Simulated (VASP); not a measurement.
Calculation: PBE GGA, VASP's PBE PAW potentials (set 64) (plane waves; VASP).

VASP input:

### POSCAR
```
MgB2
7.0287320
  0.2138899306  -0.3898748736   0.0000000000
  0.2138899306   0.3898748736   0.0000000000
  0.0000000000   0.0000000000   0.5000000000
Mg B
1 2
Cart
  0.0000000000   0.0000000000   0.0000000000
  0.2138899306   0.1299585511   0.2500000000
  0.2268170103  -0.1299585511   0.2500000000
```

KPOINTS:
```
kpoints
0
gamma
  5 5 4
```

**INCAR**
```
SYSTEM = MgB2
PREC = Accurate; ENCUT = 520; LREAL = F
LASPH = T
EDIFF = 1E-6; NELM = 100; ALGO = Normal
ISMEAR = 1; SIGMA = 0.1
GGA = PE
ISIF = 2
LWAVE = F; LCHARG = F
```

POTCAR, in this order: Mg B (PBE.64 set). Program: vasp_std.

Output of the run:

File OSZICAR:
```
       N       E                     dE             d eps       ncg     rms          rms(c)
DAV:   1     0.621134229433E+01    0.62113E+01   -0.40282E+03   680   0.846E+02
DAV:   2    -0.166491528286E+02   -0.22860E+02   -0.21568E+02   888   0.111E+02
DAV:   3    -0.169154612857E+02   -0.26631E+00   -0.26632E+00   776   0.147E+01
DAV:   4    -0.169159703753E+02   -0.50909E-03   -0.50915E-03   960   0.590E-01
DAV:   5    -0.169159705055E+02   -0.13027E-06   -0.13004E-06   776   0.942E-03    0.529E+00
DAV:   6    -0.155035220202E+02    0.14124E+01   -0.24077E+00   680   0.866E+00    0.253E+00
DAV:   7    -0.152266870365E+02    0.27683E+00   -0.11838E+00   808   0.600E+00    0.742E-01
DAV:   8    -0.152252388026E+02    0.14482E-02   -0.16374E-02   688   0.122E+00    0.267E-01
DAV:   9    -0.152245828132E+02    0.65599E-03   -0.25254E-03   816   0.345E-01    0.476E-02
DAV:  10    -0.152245623065E+02    0.20507E-04   -0.15836E-04   768   0.849E-02    0.233E-02
DAV:  11    -0.152245620820E+02    0.22453E-06   -0.12015E-05   832   0.260E-02    0.151E-03
DAV:  12    -0.152245620320E+02    0.49928E-07   -0.31724E-07   512   0.493E-03
   1 F= -.15224562E+02 E0= -.15224121E+02  d E =-.132280E-02
```

File OUTCAR:
```
------------------------ aborting loop because EDIFF is reached ----------------------------------------
  FORCE on cell =-STRESS in cart. coord.  units (eV):
  Direction    XX          YY          ZZ          XY          YZ          ZX
  --------------------------------------------------------------------------------------
  Total        1.9652863     -1.8325459     -0.1201418     -0.2400885      0.0000000      0.0000000
  in kB      108.7401371   -101.3955535     -6.6474959    -13.2842006      0.0000000      0.0000000
  external PRESSURE =       0.2323626 kB  Pullay stress =       0.0000000 kB
  volume of cell :       28.96
      direct lattice vectors                 reciprocal lattice vectors
     1.503375000 -2.740326000  0.000000000     0.332585017 -0.182460043  0.000000000
     1.503375000  2.740326000  0.000000000     0.332585017  0.182460043  0.000000000
     0.000000000  0.000000000  3.514366000     0.000000000  0.000000000  0.284546345
 POSITION                                       TOTAL-FORCE (eV/Angst)
 -----------------------------------------------------------------------------------
      0.00000      0.00000      0.00000         0.229207      0.021300      0.000000
      1.50337      0.91344      1.75718         1.011130     -0.163108      0.000000
      1.59424     -0.91344      1.75718        -1.240337      0.141808      0.000000
 -----------------------------------------------------------------------------------
    total drift:                                0.000029      0.000006      0.000000
  FREE ENERGIE OF THE ION-ELECTRON SYSTEM (eV)
  ---------------------------------------------------
  free  energy   TOTEN  =       -15.2245620320 eV

  energy  without entropy=      -15.2232392331  energy(sigma->0) =      -15.22412110
```
(Selected blocks of OUTCAR.)

The compound is MgB2 in the AlB2 type structure. The cell was not relaxed at this level: it is strained in the plane, so that the lattice is no longer hexagonal, and atoms are displaced from their ideal sites. The stress and forces are those of this distorted structure. The k-mesh is coarse (spacing up to 0.48 per Å, 2π included), so the numbers may not be converged in it. The run is one of a series of settings (KPOINTS 5×5×4 Γ-centred mesh against the base run), some of them coarse on purpose.
